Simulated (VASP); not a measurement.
# LaCo2B2 with AM05 + U: from relaxation to properties

Aim: relax LaCo2B2, then compute properties on the relaxed cell. The steps: magnetic order: ferromagnetic, magnetic order: antiferromagnetic within the cell, magnetic order: antiferromagnetic, q = (0, 0, 1/2), magnetic order: antiferromagnetic, q = (1/2, 1/2, 1/2), magnetic order: antiferromagnetic, q = (1/2, 0, 0), the orders side by side, relaxing cell and atoms (AM05 + U), second relaxation, density, ELF and potential (AM05 + U), bands along the symmetry lines (AM05 + U), density of states (AM05 + U), vibrations at Γ (AM05 + U) and bands along the symmetry lines (AM05 + U), changed input. The start is a computed cell from the Materials Project.

Program: VASP 6.6.1. Level of theory: AM05, DFT+U (Co d 3 eV), spin-polarised from a ferromagnetic start; plane waves and PAW (La, Co, B), in the first sound run; inputs show where later runs differ. Results are calculated unless marked as measured.

### Step 1. The structure

The structure is tetragonal, space group I4/mmm (No. 139). Conventional cell: a = 3.585 Å, b = 3.585 Å, c = 10.248 Å, α = 90.00°, β = 90.00°, γ = 90.00°. Nearest to La lie 10 B at 3.07 to 3.39 Å and 8 Co at 3.13 Å. Co has 4 B at 1.98 Å and 4 Co at 2.53 Å and 4 La at 3.13 Å nearest. B has 4 Co at 1.98 Å and 4 B at 3.03 Å and 5 La at 3.07 to 3.39 Å nearest. Farther neighbours are not listed.

### Step 2. Magnetic order: ferromagnetic

The properties of a magnet depend on its order, so a few collinear patterns are compared first on the cell as listed, beginning with all moments parallel. AM05 is built from the electron gas and the surface model, and does well on lattice constants. A Hubbard U penalises fractional filling of the localised shell, which semilocal functionals favour.

INCAR

```
SYSTEM = LaCo2B2
PREC = Accurate
ENCUT = 420
EDIFF = 1E-06
NELM = 150
ISMEAR = 1
SIGMA = 0.2
LREAL = .FALSE.
ALGO = Normal
GGA = AM
NBANDS = 29
ISPIN = 2
MAGMOM = 0 2 2 0 0
LDAU = .TRUE.
LDAUTYPE = 2
LDAUL = -1 2 -1
LDAUU = 0 3 0
LDAUJ = 0 0 0
LDAUPRINT = 1
LASPH = .TRUE.
LMAXMIX = 6
AMIX = 0.2
BMIX = 1E-04
AMIX_MAG = 0.8
BMIX_MAG = 1E-04
LORBIT = 11
LWAVE = .FALSE.
LCHARG = .FALSE.
KPAR = 8
ISIF = 2
```

POSCAR

```
LaCo2B2
1.0
   -3.5845036052      0.0000000000      0.0000000000
    0.0000000000      3.5845036052      0.0000000000
    1.7922518026     -1.7922518026     -5.1239352982
La Co B
1 2 2
Direct
    0.0000000000      0.0000000000      0.0000000000
    0.7500000000      0.2500000000      0.5000000000
    0.2500000000      0.7500000000      0.5000000000
    0.3312093500      0.3312093500      0.6624187000
    0.6687906500      0.6687906500      0.3375813000
```

KPOINTS

```
Automatic mesh
0
Gamma
7 7 7
0 0 0
```

The projector-augmented-wave data sets are La, Co and B (PBE family, release 64).

Run with:

```console
> mpirun -np 8 vasp_std
```

The program printed:

```text
[banner, memory and clock lines left out]
running    8 mpi-ranks, on    1 nodes
 distrk:  each k-point on    1 cores,    8 groups
 distr:  one band on    1 cores,    1 groups

 POSCAR found type information on POSCAR LaCoB
 POSCAR found :  3 types and       5 ions
|                                                                             |
|           W    W    AA    RRRRR   N    N  II  N    N   GGGG   !!!           |
|           W    W   A  A   R    R  NN   N  II  NN   N  G    G  !!!           |
|           W    W  A    A  R    R  N N  N  II  N N  N  G       !!!           |
|           W WW W  AAAAAA  RRRRR   N  N N  II  N  N N  G  GGG   !            |
|           WW  WW  A    A  R   R   N   NN  II  N   NN  G    G                |
|           W    W  A    A  R    R  N    N  II  N    N   GGGG   !!!           |
|                                                                             |
|     For optimal performance we recommend to set                             |
|       NCORE = 2 up to number-of-cores-per-socket                            |
|     NCORE specifies how many cores store one orbital (NPAR=cpu/NCORE).      |
|     This setting can greatly improve the performance of VASP for DFT.       |
|     The default, NCORE=1 might be grossly inefficient on modern             |
|     multi-core architectures or massively parallel machines. Do your        |
|     Unfortunately you need to use the default for GW and RPA                |
|     calculations (for HF NCORE is supported but not extensively tested      |
|     yet).                                                                   |
|                                                                             |

|                                                                             |
|               ----> ADVICE to this user running VASP <----                  |
|                                                                             |
|     You enforced a specific xc type in the INCAR file but a different       |
|     [... a line on the potential file left out ...]
|     I HOPE YOU KNOW WHAT YOU ARE DOING!                                     |
|                                                                             |

 LDA part: xc-table for (Slater+PW92), standard interpolation
 POSCAR, INCAR and KPOINTS ok, starting setup
 FFT: planning ... GRIDC
 FFT: planning ... GRID_SOFT
 FFT: planning ... GRID
 WAVECAR not read
 entering main loop
       N       E                     dE             d eps       ncg     rms          rms(c)
DAV:   1     0.233079094563E+03    0.23308E+03   -0.11590E+04  5104   0.146E+03
DAV:   2    -0.378616957264E+01   -0.23687E+03   -0.21129E+03  4909   0.267E+02
DAV:   3    -0.342380628109E+02   -0.30452E+02   -0.28134E+02  5472   0.114E+02
DAV:   4    -0.367663041690E+02   -0.25282E+01   -0.24727E+01  8241   0.310E+01
DAV:   5    -0.368489569822E+02   -0.82653E-01   -0.82448E-01  6654   0.539E+00    0.289E+01
DAV:   6    -0.369914180179E+02   -0.14246E+00   -0.86701E+01  7514   0.100E+02    0.231E+01
DAV:   7    -0.308582906373E+02    0.61331E+01   -0.20714E+01  6792   0.550E+01    0.755E+00
DAV:   8    -0.312660472798E+02   -0.40776E+00   -0.82205E+00  8249   0.169E+01    0.712E+00
DAV:   9    -0.310956015104E+02    0.17045E+00   -0.16358E+00  7770   0.129E+01    0.212E+00
DAV:  10    -0.311359151678E+02   -0.40314E-01   -0.17225E-01  8081   0.308E+00    0.132E+00
DAV:  11    -0.311484258418E+02   -0.12511E-01   -0.81568E-02  8271   0.272E+00    0.534E-01
DAV:  12    -0.311528580166E+02   -0.44322E-02   -0.17305E-02  7123   0.106E+00    0.430E-01
DAV:  13    -0.311535368211E+02   -0.67880E-03   -0.33755E-03  7488   0.540E-01    0.258E-01
DAV:  14    -0.311539090714E+02   -0.37225E-03   -0.31737E-03  7950   0.510E-01    0.688E-02
DAV:  15    -0.311539558129E+02   -0.46742E-04   -0.51203E-04  7869   0.166E-01    0.468E-02
DAV:  16    -0.311539739664E+02   -0.18153E-04   -0.68035E-05  7188   0.757E-02    0.308E-02
DAV:  17    -0.311539981825E+02   -0.24216E-04   -0.44147E-05  8153   0.517E-02    0.195E-02
DAV:  18    -0.311540011706E+02   -0.29882E-05   -0.11419E-05  7032   0.280E-02    0.118E-02
DAV:  19    -0.311540037506E+02   -0.25800E-05   -0.57356E-06  5615   0.179E-02    0.775E-03
DAV:  20    -0.311540042076E+02   -0.45701E-06   -0.35005E-06  5095   0.166E-02
   1 F= -.31154004E+02 E0= -.31152810E+02  d E =-.358230E-02  mag=    -0.0001
```

Run time: 23 s. Hardware: 8 MPI ranks of AMD EPYC 9R45, shared host; peak memory 2 GiB; 2.9 min of CPU time.

Lines that name or quote the potential files are left out of all logs, and their timing lines are given in words.

From OUTCAR (step 2):

```text
ion  position               nearest neighbor table
   1  0.000  0.000  0.000-   2 3.13   3 3.13   2 3.13   3 3.13   2 3.13   3 3.13   2 3.13   3 3.13

  LATTYP: Found a body centered tetragonal cell.
 ALAT       =     3.5845036052
 C/A-ratio  =     2.8589371710

 Subroutine GETGRP returns: Found 16 space group operations
 (whereof 16 operations were pure point group operations)

The static configuration has the point symmetry D_4h.

 Found     40 irreducible k-points:

   k-points           NKPTS =     40   k-points in BZ     NKDIM =     40   number of bands    NBANDS=     29

   dimension x,y,z NGX =    24 NGY =   24 NGZ =   40
   dimension x,y,z NGXF=    48 NGYF=   48 NGZF=   80

   ENCUT  =  420.0 eV  30.87 Ry    5.56 a.u.   5.99  5.99  9.55*2*pi/ulx,y,z

   NELECT =      35.0000    total number of electrons

 k-points in reciprocal lattice and weights: Automatic mesh
   0.00000000  0.00000000  0.00000000       0.003
   0.14285714  0.00000000  0.00000000       0.023
   0.28571429  0.00000000  0.00000000       0.023
   0.42857143  0.00000000  0.00000000       0.023
   0.14285714  0.14285714  0.00000000       0.023
   0.28571429  0.14285714  0.00000000       0.047
   0.42857143  0.14285714  0.00000000       0.047
  -0.42857143  0.14285714 -0.00000000       0.047
  -0.28571429  0.14285714 -0.00000000       0.047
[...]
0.00000000  0.00000000  0.42857143       0.006
   0.14285714  0.00000000  0.42857143       0.012

atom =   2  type =  2  l = 2

 onsite density matrix

spin component  1

  0.6305 -0.0000  0.0000 -0.0000 -0.0000
 -0.0000  0.8090  0.0000 -0.0000 -0.0000
  0.0000  0.0000  0.7448 -0.0000  0.0000
 -0.0000 -0.0000 -0.0000  0.8090 -0.0000
 -0.0000 -0.0000  0.0000 -0.0000  0.8202

spin component  2

  0.6305 -0.0000  0.0000 -0.0000 -0.0000
 -0.0000  0.8090  0.0000 -0.0000 -0.0000
  0.0000  0.0000  0.7449 -0.0000  0.0000
 -0.0000 -0.0000 -0.0000  0.8090 -0.0000
 -0.0000 -0.0000  0.0000 -0.0000  0.8202

 occupancies and eigenvectors

  o =  0.6305  v =  1.0000  0.0000  0.0000  0.0000  0.0000  0.0000  0.0000  0.0000  0.0000  0.0000      0.0000  0.0000  0.0000  0.0000  0.0000  0.0000  0.0000  0.0000  0.0000  0.0000
  o =  0.6305  v =  0.0000  0.0000  0.0000  0.0000  0.0000  1.0000  0.0000  0.0000  0.0000  0.0000      0.0000  0.0000  0.0000  0.0000  0.0000  0.0000  0.0000  0.0000  0.0000  0.0000
  o =  0.7448  v =  0.0000 -0.0000 -1.0000  0.0000 -0.0000  0.0000  0.0000  0.0000  0.0000  0.0000      0.0000  0.0000  0.0000  0.0000  0.0000  0.0000  0.0000  0.0000  0.0000  0.0000
  o =  0.7449  v =  0.0000  0.0000  0.0000  0.0000  0.0000  0.0000 -0.0000 -1.0000  0.0000 -0.0000      0.0000  0.0000  0.0000  0.0000  0.0000  0.0000  0.0000  0.0000  0.0000  0.0000
  o =  0.8090  v =  0.0000  0.0000  0.0000  0.0000  0.0000  0.0000 -0.8258  0.0000 -0.5640 -0.0000      0.0000  0.0000  0.0000  0.0000  0.0000  0.0000  0.0000  0.0000  0.0000  0.0000
  o =  0.8090  v =  0.0000  0.0000  0.0000  0.0000  0.0000  0.0000  0.5640 -0.0000 -0.8258 -0.0000      0.0000  0.0000  0.0000  0.0000  0.0000  0.0000  0.0000  0.0000  0.0000  0.0000
  o =  0.8090  v =  0.0000 -0.6598 -0.0000 -0.7514 -0.0000  0.0000  0.0000  0.0000  0.0000  0.0000      0.0000  0.0000  0.0000  0.0000  0.0000  0.0000  0.0000  0.0000  0.0000  0.0000
  o =  0.8090  v =  0.0000 -0.7514  0.0000  0.6598  0.0000  0.0000  0.0000  0.0000  0.0000  0.0000      0.0000  0.0000  0.0000  0.0000  0.0000  0.0000  0.0000  0.0000  0.0000  0.0000
  o =  0.8202  v =  0.0000  0.0000  0.0000  0.0000  0.0000  0.0000 -0.0000 -0.0000 -0.0000  1.0000      0.0000  0.0000  0.0000  0.0000  0.0000  0.0000  0.0000  0.0000  0.0000  0.0000
  o =  0.8202  v =  0.0000  0.0000 -0.0000 -0.0000  1.0000  0.0000  0.0000  0.0000  0.0000  0.0000      0.0000  0.0000  0.0000  0.0000  0.0000  0.0000  0.0000  0.0000  0.0000  0.0000

atom =   3  type =  2  l = 2

 onsite density matrix

spin component  1

  0.6305 -0.0000  0.0000 -0.0000  0.0000
 -0.0000  0.8090  0.0000 -0.0000 -0.0000
  0.0000  0.0000  0.7448  0.0000 -0.0000
 -0.0000 -0.0000  0.0000  0.8090  0.0000
  0.0000 -0.0000 -0.0000  0.0000  0.8202

spin component  2

  0.6305 -0.0000  0.0000 -0.0000  0.0000
 -0.0000  0.8090  0.0000 -0.0000 -0.0000
  0.0000  0.0000  0.7449  0.0000 -0.0000
 -0.0000 -0.0000  0.0000  0.8090  0.0000
  0.0000 -0.0000 -0.0000  0.0000  0.8202

 occupancies and eigenvectors

  o =  0.6305  v =  1.0000  0.0000  0.0000  0.0000  0.0000  0.0000  0.0000  0.0000  0.0000  0.0000      0.0000  0.0000  0.0000  0.0000  0.0000  0.0000  0.0000  0.0000  0.0000  0.0000
  o =  0.6305  v =  0.0000  0.0000  0.0000  0.0000  0.0000  1.0000  0.0000  0.0000  0.0000  0.0000      0.0000  0.0000  0.0000  0.0000  0.0000  0.0000  0.0000  0.0000  0.0000  0.0000
  o =  0.7448  v =  0.0000  0.0000 -1.0000 -0.0000 -0.0000  0.0000  0.0000  0.0000  0.0000  0.0000      0.0000  0.0000  0.0000  0.0000  0.0000  0.0000  0.0000  0.0000  0.0000  0.0000
  o =  0.7449  v =  0.0000  0.0000  0.0000  0.0000  0.0000  0.0000 -0.0000 -1.0000 -0.0000 -0.0000      0.0000  0.0000  0.0000  0.0000  0.0000  0.0000  0.0000  0.0000  0.0000  0.0000
  o =  0.8090  v =  0.0000  0.0000  0.0000  0.0000  0.0000  0.0000 -0.7628  0.0000 -0.6466  0.0000      0.0000  0.0000  0.0000  0.0000  0.0000  0.0000  0.0000  0.0000  0.0000  0.0000
  o =  0.8090  v =  0.0000  0.0000  0.0000  0.0000  0.0000  0.0000 -0.6466  0.0000  0.7628 -0.0000      0.0000  0.0000  0.0000  0.0000  0.0000  0.0000  0.0000  0.0000  0.0000  0.0000
  o =  0.8090  v =  0.0000  0.7342  0.0000 -0.6790 -0.0000  0.0000  0.0000  0.0000  0.0000  0.0000      0.0000  0.0000  0.0000  0.0000  0.0000  0.0000  0.0000  0.0000  0.0000  0.0000
  o =  0.8090  v =  0.0000  0.6790 -0.0000  0.7342  0.0000  0.0000  0.0000  0.0000  0.0000  0.0000      0.0000  0.0000  0.0000  0.0000  0.0000  0.0000  0.0000  0.0000  0.0000  0.0000
  o =  0.8202  v =  0.0000  0.0000  0.0000  0.0000  0.0000  0.0000 -0.0000  0.0000 -0.0000 -1.0000      0.0000  0.0000  0.0000  0.0000  0.0000  0.0000  0.0000  0.0000  0.0000  0.0000
  o =  0.8202  v =  0.0000  0.0000  0.0000  0.0000 -1.0000  0.0000  0.0000  0.0000  0.0000  0.0000      0.0000  0.0000  0.0000  0.0000  0.0000  0.0000  0.0000  0.0000  0.0000  0.0000

 average (electrostatic) potential at core
       1 -94.5034       2 -78.5864       3 -78.5864       4 -23.2304       5 -23.2304

 E-fermi :   8.8800

 spin component 1
 k-point     1 :       0.0000    0.0000    0.0000
  band No.  band energies     occupation
    ...
     15       7.8890      1.00000
     16       8.3471      1.00054
     17       8.4990      1.01074
     18       8.4990      1.01074
     19       8.5458      1.01983
     20       9.2217     -0.01818
     21      11.3183     -0.00000
     22      11.3183     -0.00000
     23      11.3570     -0.00000
     24      11.5894     -0.00000
    ...

 k-point     2 :       0.1429    0.0000    0.0000
  band No.  band energies     occupation
    ...
     14       7.5164      1.00000
     15       7.7271      1.00000
     16       8.1872      1.00001
     17       8.2026      1.00001
     18       8.5384      1.01820
     19       8.9107      0.37165
     20       9.6687     -0.00000
     21      11.1968     -0.00000
     22      11.3052     -0.00000
     23      11.4414     -0.00000
    ...

 k-point     3 :       0.2857    0.0000    0.0000
  band No.  band energies     occupation
    ...
     13       6.7879      1.00000
     14       7.3076      1.00000
     15       7.4012      1.00000
     16       7.7099      1.00000
     17       7.8873      1.00000
     18       9.0955     -0.03140
     19       9.3529     -0.00207
     20      10.4154     -0.00000
     21      11.0670     -0.00000
     22      11.2578     -0.00000
    ...

 k-point     4 :       0.4286    0.0000    0.0000
  band No.  band energies     occupation
    ...
     14       6.9787      1.00000
     15       7.2088      1.00000
     16       7.2589      1.00000
     17       8.0857      1.00000
     18       8.8618      0.57684
     19      10.0352     -0.00000
     20      10.7697     -0.00000
     21      11.0242     -0.00000
     22      11.2598     -0.00000
     23      11.3186     -0.00000
    ...

 k-point     5 :       0.1429    0.1429    0.0000
  band No.  band energies     occupation
    ...
     14       7.4350      1.00000
     15       7.6165      1.00000
     16       7.9155      1.00000
     17       8.3656      1.00083
     18       8.8227      0.73175
     19       9.3039     -0.00533
     20       9.6475     -0.00000
     21      10.9131     -0.00000
     22      11.3909     -0.00000
     23      11.5145     -0.00000
    ...

 k-point     6 :       0.2857    0.1429    0.0000
  band No.  band energies     occupation
    ...
     13       6.9870      1.00000
     14       7.2780      1.00000
     15       7.3335      1.00000
     16       7.7818      1.00000
     17       7.8610      1.00000
     18       9.1508     -0.03331
     19       9.7373     -0.00000
     20      10.1442     -0.00000
     21      10.8074     -0.00000
     22      11.2747     -0.00000
    ...

  Total       -3.0241764     -3.0241764     -3.1801939      0.0000000      0.0000000      0.0000000
  in kB      -73.5963060    -73.5963060    -77.3931467      0.0000000      0.0000000      0.0000000
  external PRESSURE =     -74.8619196 kB  Pullay stress =       0.0000000 kB

  energy-cutoff  :      420.00
  volume of cell :       65.84
      direct lattice vectors                 reciprocal lattice vectors
    -3.584503605  0.000000000  0.000000000    -0.278978657  0.000000000 -0.097581248
     0.000000000  3.584503605  0.000000000     0.000000000  0.278978657 -0.097581248
     1.792251803 -1.792251803 -5.123935298     0.000000000  0.000000000 -0.195162496

 POSITION                                       TOTAL-FORCE (eV/Angst)
 -----------------------------------------------------------------------------------
      0.00000      0.00000      0.00000        -0.000000     -0.000000      0.000000
     -1.79225      0.00000     -2.56197         0.000000     -0.000000      0.000000
      0.00000      1.79225     -2.56197        -0.000000      0.000000      0.000000
      0.00000      0.00000     -3.39419        -0.000000      0.000000      0.342673
     -1.79225      1.79225     -1.72974         0.000000     -0.000000     -0.342673
 -----------------------------------------------------------------------------------
    total drift:                               -0.000000      0.000000      0.000000

  FREE ENERGIE OF THE ION-ELECTRON SYSTEM (eV)
  ---------------------------------------------------
  free  energy   TOTEN  =       -31.1540042076 eV

  energy  without entropy=      -31.1504219032  energy(sigma->0) =      -31.15281011

 total charge
# of ion       s       p       d       f       tot
--------------------------------------------------
    1        2.057   5.628   0.742   0.146   8.573
    2        0.523   0.674   7.588   0.000   8.785
    3        0.523   0.674   7.588   0.000   8.785
    4        0.733   1.051   0.000   0.000   1.783
    5        0.733   1.051   0.000   0.000   1.783
--------------------------------------------------
tot          4.569   9.078  15.919   0.146  29.711

 magnetization (x)
# of ion       s       p       d       f       tot
--------------------------------------------------
    1       -0.000   0.000  -0.000  -0.000  -0.000
    2        0.000   0.000  -0.000   0.000  -0.000
    3        0.000   0.000  -0.000   0.000  -0.000
    4        0.000   0.000   0.000   0.000   0.000
    5        0.000   0.000   0.000   0.000   0.000
--------------------------------------------------
tot          0.000   0.000  -0.000  -0.000  -0.000

[... 6 further parts left out ...]
```

A U on the itinerant d states of such a compound is hard to justify; it moves the bands at the Fermi level. The PAW data sets were made with PBE, which is usual practice but a small mismatch for other functionals. At this level the cell is under a tension of 7.5 GPa, so at these settings it is away from equilibrium.

Numbers from this step:

- SCF cycles: 20
- electrons: 35
- bands: 29
- irreducible k-points: 40
- symmetry operations: 16
- free energy (TOTEN): -31.15 eV
- energy at zero smearing: -31.15 eV
- Fermi energy: 8.88 eV
- pressure: -7.486 GPa
- metallic: yes

The spin moment in the PAW sphere vanishes on all atoms.

Force by atom:

| atom | x (eV/Å) | y (eV/Å) | z (eV/Å) | size |
| --- | --- | --- | --- | --- |
| La1 | 0.000 | 0.000 | 0.000 | 0.000 |
| Co2 | 0.000 | 0.000 | 0.000 | 0.000 |
| Co3 | 0.000 | 0.000 | 0.000 | 0.000 |
| B4 | 0.000 | 0.000 | 0.343 | 0.343 |
| B5 | 0.000 | 0.000 | -0.343 | 0.343 |

The moments fall under 0.1 μB, and the mesh shows no gap.

(Part 1 of 12 ends here.)

[Lines on the potential files, build, host, timing and source positions are cut from VASP's logs without a mark.]

[Logs are printed without paths, hosts, clocks, repeated set-up lines and the standing remarks that a program may print on its own settings, such as how far it seeks lower states.]

[Hosts, paths, dates, database ids (printed as entryN), source tags and the programs' standing remarks are cut or masked in the printed files.]

[A measured line is paired with the nearest computed mode of its activity, which favours agreement.]

[In band tables of VASP the shares of atoms and orbitals are scaled to a sum of 1 inside the atoms' spheres.]
